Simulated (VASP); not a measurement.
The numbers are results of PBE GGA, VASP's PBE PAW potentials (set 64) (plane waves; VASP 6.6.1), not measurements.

Input for VASP

**KPOINTS**
```
Automatic
0
G
  3 3 2
0 0 0
```

**INCAR**
```
! general
SYSTEM  = HgPd
PREC    = Accurate
ENCUT   = 400
LREAL   = .FALSE.   ! projection in real space or not
LASPH   = .TRUE.   ! aspherical one-centre terms

! electronic loop
EDIFF   = 1E-6   ! SCF stop (eV)
NELM    = 100
ALGO    = Normal   ! blocked Davidson
LMAXMIX = 6   ! l cut-off of mixed one-centre charges

! smearing
ISMEAR  = 1   ! Methfessel-Paxton
SIGMA   = 0.1   ! width (eV)

! functional
GGA     = PE   ! PBE

! ions
ISIF    = 2   ! forces and stress, cell fixed

! output
LWAVE   = .FALSE.
LCHARG  = .FALSE.
```

**POSCAR**
```
HgPd
1
    3.0613900000     0.0000000000     0.0000000000
    0.0000000000     3.0613900000     0.0000000000
    0.0000000000     0.0000000000     3.7747700000
Hg Pd
1 1
Direct
  0.0000000000   0.0000000000   0.0000000000
  0.5000000000   0.5000000000   0.5000000000
```

POTCAR, in this order: Hg Pd (PBE.64 set). Program: vasp_std.

Task: What will the output report for the number of irreducible k-points (NKPTS), number of bands (NBANDS), largest plane-wave count, number of space-group operations, FFT grid (NGX, NGY, NGZ)?

Result: 
```json
{
  "number of irreducible k-points (NKPTS)": "6",
  "number of bands (NBANDS)": "15",
  "largest_plane_wave_count": "661",
  "number_of_space_group_operations": "16",
  "FFT grid (NGX, NGY, NGZ)": "20 × 20 × 28"
}
```

The structure comes from a computed database's HgPd entry (P4/mmm); how it stands against other phases isn't given here. The cell was not relaxed at this level. The k-mesh is coarse (spacing up to 0.83 per Å, 2π included), so the numbers may not be converged in it. The run is one of a series of settings (KPOINTS 3×3×2 Γ-centred mesh against the base run), some of them coarse on purpose.
